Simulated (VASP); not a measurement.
These are PBEsol GGA, VASP's PBE PAW potentials (set 64) (plane waves; VASP) values and carry that method's errors.

The input files of a VASP run:

File KPOINTS:
```
Automatic mesh
0
Gamma
9 6 1
0 0 0
```

**POSCAR**
```
NbN(110) slab
1
    3.0953751471     0.0000000000     0.0000000000
    0.0000000000     4.3775211885     0.0000000000
    0.0000000000     0.0000000000    24.2434861363
Nb N
6 6
Direct
  0.0000000000   0.0000000000   0.3491538282
  0.5000000000   0.5000000000   0.3961506831
  0.0000000000   0.0000000000   0.4724807209
  0.5000000000   0.5000000000   0.5275192791
  0.0000000000   0.0000000000   0.6038493169
  0.5000000000   0.5000000000   0.6508461718
  0.5000000000   0.0000000000   0.4058861948
  0.0000000000   0.5000000000   0.3375395702
  0.5000000000   0.0000000000   0.5354369409
  0.0000000000   0.5000000000   0.4645630591
  0.5000000000   0.0000000000   0.6624604298
  0.0000000000   0.5000000000   0.5941138052
```

### INCAR
```
ALGO = Normal
DIPOL = 0.5 0.5 0.5
EDIFF = 1E-6
ENCUT = 450
GGA = PS
IDIPOL = 3
ISMEAR = 1
LASPH = T
LCHARG = F
LDIPOL = T
LMAXMIX = 4
LORBIT = 11
LREAL = F
LVHAR = T
LWAVE = F
NELM = 100
NELMIN = 4
PREC = Normal
SIGMA = 0.1
SYSTEM = NbN(110) slab
```

POTCAR, in this order: Nb_sv N (PBE.64 set). Program: vasp_std. Read from the step before: WAVECAR.

Output of the run:

OUTCAR:
```
 ion  position               nearest neighbor table
   1  0.000  0.000  0.349-   7 2.07   7 2.07   8 2.21   8 2.21   2 2.91   2 2.91   2 2.91   2 2.91
                             3 2.99
   2  0.500  0.500  0.396-   8 2.10   8 2.10   7 2.20   7 2.20  10 2.27  10 2.27   1 2.91   1 2.91
                             1 2.91   1 2.91
   3  0.000  0.000  0.472-   9 2.17   9 2.17  10 2.20  10 2.20   7 2.24   7 2.24   1 2.99   4 2.99
                             4 2.99   4 2.99   4 2.99
   4  0.500  0.500  0.528-  10 2.17  10 2.17   9 2.20   9 2.20  12 2.24  12 2.24   6 2.99   3 2.99
                             3 2.99   3 2.99   3 2.99
   5  0.000  0.000  0.604-  11 2.10  11 2.10  12 2.20  12 2.20   9 2.27   9 2.27   6 2.91   6 2.91
                             6 2.91   6 2.91
   6  0.500  0.500  0.651-  12 2.07  12 2.07  11 2.21  11 2.21   5 2.91   5 2.91   5 2.91   5 2.91
                             4 2.99
   7  0.500  0.000  0.406-   1 2.07   1 2.07   2 2.20   2 2.20   3 2.24   3 2.24
   8  0.000  0.500  0.338-   2 2.10   2 2.10   1 2.21   1 2.21
   9  0.500  0.000  0.535-   3 2.17   3 2.17   4 2.20   4 2.20   5 2.27   5 2.27
  10  0.000  0.500  0.465-   4 2.17   4 2.17   3 2.20   3 2.20   2 2.27   2 2.27
  11  0.500  0.000  0.662-   5 2.10   5 2.10   6 2.21   6 2.21
  12  0.000  0.500  0.594-   6 2.07   6 2.07   5 2.20   5 2.20   4 2.24   4 2.24
  LATTYP: Found a simple orthorhombic cell.
 ALAT       =     3.0953751471
 B/A-ratio  =     1.4142134573
 C/A-ratio  =     7.8321641107
 Subroutine PRICEL returns:
 Original cell was already a primitive cell.
 Subroutine GETGRP returns: Found  8 space group operations
The static configuration has the point symmetry C_2v.
 The point group associated with its full space group is D_2h.
The dynamic configuration has the point symmetry C_2v.
 Subroutine INISYM returns: Found  8 space group operations
 Subroutine IBZKPT returns following result:
 Found     20 irreducible k-points:

 Following reciprocal coordinates:
            Coordinates               Weight
  0.000000  0.000000  0.000000      1.000000
  0.111111  0.000000  0.000000      2.000000
  0.222222  0.000000  0.000000      2.000000
  0.333333  0.000000  0.000000      2.000000
  0.444444  0.000000  0.000000      2.000000
  0.000000  0.166667  0.000000      2.000000
  0.111111  0.166667  0.000000      4.000000
  0.222222  0.166667  0.000000      4.000000
  0.333333  0.166667  0.000000      4.000000
  0.444444  0.166667  0.000000      4.000000
  0.000000  0.333333  0.000000      2.000000
  0.111111  0.333333  0.000000      4.000000
  0.222222  0.333333  0.000000      4.000000
  0.333333  0.333333  0.000000      4.000000
  0.444444  0.333333  0.000000      4.000000
  0.000000  0.500000  0.000000      1.000000
  0.111111  0.500000  0.000000      2.000000
  0.222222  0.500000  0.000000      2.000000
  0.333333  0.500000  0.000000      2.000000
  0.444444  0.500000  0.000000      2.000000
   k-points           NKPTS =     20   k-points in BZ     NKDIM =     20   number of bands    NBANDS=     64
   number of dos      NEDOS =    301   number of ions     NIONS =     12
   total plane-waves  NPLWV =  48384
   dimension x,y,z NGX =    16 NGY =   24 NGZ =  126
   dimension x,y,z NGXF=    32 NGYF=   48 NGZF=  252
   ions per type =               6   6
   PREC   = normal    normal or accurate (medium, high low for compatibility)
   ISTART =      1    job   : 0-new  1-cont  2-samecut
   ICHARG =      0    charge: 1-file 2-atom 10-const
   ISPIN  =      1    spin polarized calculation?
   LNONCOLLINEAR =      F non collinear calculations
   LSORBIT =      F    spin-orbit coupling
   INIWAV =      1    electr: 0-lowe 1-rand  2-diag
   ENCUT  =  450.0 eV  33.07 Ry    5.75 a.u.   5.35  7.57 41.93*2*pi/ulx,y,z
   NELM   =    100;   NELMIN=  4; NELMDL=  0     # of ELM steps
   EDIFF  = 0.1E-05   stopping-criterion for ELM
   LREAL  =      F    real-space projection
   NLSPLINE    = F    spline interpolate recip. space projectors
   LMAXMIX     =    4 max onsite mixed and CHGCAR
   VOSKOWN=      0    Vosko Wilk Nusair interpolation
...
```

File OSZICAR:
```
       N       E                     dE             d eps       ncg     rms          rms(c)
DAV:   1    -0.127465369947E+03   -0.12747E+03   -0.11450E-03  4344   0.157E-01    0.584E-02
DAV:   2    -0.127465650470E+03   -0.28052E-03   -0.62682E-03  4048   0.382E-01    0.102E-01
DAV:   3    -0.127465132977E+03    0.51749E-03   -0.22293E-03  4008   0.249E-01    0.913E-03
DAV:   4    -0.127465137910E+03   -0.49334E-05   -0.68040E-05  3408   0.280E-02    0.392E-03
DAV:   5    -0.127465138270E+03   -0.36016E-06   -0.36685E-06  2440   0.829E-03
   1 F= -.12746514E+03 E0= -.12746518E+03  d E =0.112163E-03
```

File OUTCAR:
```
------------------------ aborting loop because EDIFF is reached ----------------------------------------
  FORCE on cell =-STRESS in cart. coord.  units (eV):
  Direction    XX          YY          ZZ          XY          YZ          ZX
  --------------------------------------------------------------------------------------
  Total        4.7518174    -18.1417816     -0.4620234      0.0000000      0.0000000      0.0000000
  in kB       23.1757453    -88.4817899     -2.2533982      0.0000000      0.0000000      0.0000000
  external PRESSURE =     -22.5198143 kB  Pullay stress =       0.0000000 kB
  volume of cell :      328.50
      direct lattice vectors                 reciprocal lattice vectors
     3.095375147  0.000000000  0.000000000     0.323062618  0.000000000  0.000000000
     0.000000000  4.377521189  0.000000000     0.000000000  0.228439785  0.000000000
     0.000000000  0.000000000 24.243486136     0.000000000  0.000000000  0.041248193
 POSITION                                       TOTAL-FORCE (eV/Angst)
 -----------------------------------------------------------------------------------
      0.00000      0.00000      8.46471         0.000000      0.000000     -0.023544
      1.54769      2.18876      9.60407         0.000000      0.000000     -0.009226
      0.00000      0.00000     11.45458         0.000000      0.000000      0.000036
      1.54769      2.18876     12.78891         0.000000      0.000000     -0.000036
      0.00000      0.00000     14.63941         0.000000      0.000000      0.009226
      1.54769      2.18876     15.77878         0.000000      0.000000      0.023544
      1.54769      0.00000      9.84010         0.000000      0.000000     -0.009454
      0.00000      2.18876      8.18314         0.000000      0.000000     -0.023664
      1.54769      0.00000     12.98086         0.000000      0.000000      0.007519
      0.00000      2.18876     11.26263         0.000000      0.000000     -0.007519
      1.54769      0.00000     16.06035         0.000000      0.000000      0.023664
      0.00000      2.18876     14.40339         0.000000      0.000000      0.009454
 -----------------------------------------------------------------------------------
    total drift:                                0.000000      0.000000      0.000000
  FREE ENERGIE OF THE ION-ELECTRON SYSTEM (eV)
  ---------------------------------------------------
  free  energy   TOTEN  =      -127.4651382705 eV

  energy  without entropy=     -127.4652504331  energy(sigma->0) =     -127.46517566

 total charge

# of ion       s       p       d       tot
------------------------------------------
    1        2.155   6.030   2.567  10.752
    2        2.165   6.068   2.456  10.690
    3        2.151   6.056   2.470  10.676
    4        2.151   6.056   2.470  10.676
    5        2.165   6.068   2.456  10.690
    6        2.155   6.030   2.567  10.752
    7        1.247   2.484   0.000   3.731
    8        1.262   2.374   0.000   3.636
    9        1.241   2.475   0.000   3.716
   10        1.241   2.475   0.000   3.716
   11        1.262   2.374   0.000   3.636
   12        1.247   2.484   0.000   3.731
--------------------------------------------------
tot         20.441  50.974  14.986  86.401
```
(Selected blocks of OUTCAR.)

At this cut-off the stress carries a Pulay error, which pulls relaxed volumes low.

The cell is a thin slab with vacuum, built from NbN (rock salt, the cubic δ form, which competes with hexagonal ones): (110) face.
